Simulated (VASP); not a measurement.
The input files of a VASP run:

**INCAR**
```
! general
SYSTEM = Si
PREC   = Accurate
ENCUT  = 480
LREAL  = .FALSE.
LASPH  = .TRUE.

! electronic loop
EDIFF  = 1E-7
NELM   = 100
ALGO   = Normal

! smearing
ISMEAR = 0
SIGMA  = 0.05

! functional
GGA    = PE

! ions
ISIF   = 2

! output
LWAVE  = .FALSE.
LCHARG = .FALSE.
```

### KPOINTS
```
Automatic mesh
0
Gamma
8 8 8
0 0 0
```

POSCAR:
```
Si
1
   -0.0273420711     2.7342071091     2.7342071091
    2.7068650380     0.0000000000     2.7068650380
    2.7342071091     2.7342071091    -0.0273420711
Si
2
Direct
  0.0000000000   0.0000000000   0.0000000000
  0.2500000000   0.2500000000   0.2500000000
```

POTCAR, in this order: Si (PBE.64 set). Program: vasp_std.

### Question
Translate this PBE calculation to the unnamed code.

### Answer
One equivalent input (not run):
Unnamed-code input:
```yaml
crystal:
  lattice:
    - [-0.0273421, 2.7342071, 2.7342071]
    - [2.7068650, 0.0000000, 2.7068650]
    - [2.7342071, 2.7342071, -0.0273421]
  atoms:
    - { symbol: Si, position: [0.0000000, 0.0000000, 0.0000000] }
    - { symbol: Si, position: [0.2500000, 0.2500000, 0.2500000] }
kpoints:
  mp_grid: { grid: [8, 8, 8] }
hamiltonian:
  xc: pbe
  pseudopotentials: { kind: paw }
scf:
  occupations: { method: gaussian, width: 0.05 }
  max_iter: 100
output: { forces: true, stress: true, eigenvalues: true }
```
What does not carry over: each code has its own PAW files, so the cut-off isn't converted (ENCUT is set for VASP's; basis.ecutwfc is left out, and the unnamed code then takes the one that its files recommend); the unnamed code stops its SCF on the density residual and VASP on the energy change (EDIFF).

The compound is Si in the diamond structure. This cell was strained or had an atom moved on purpose.
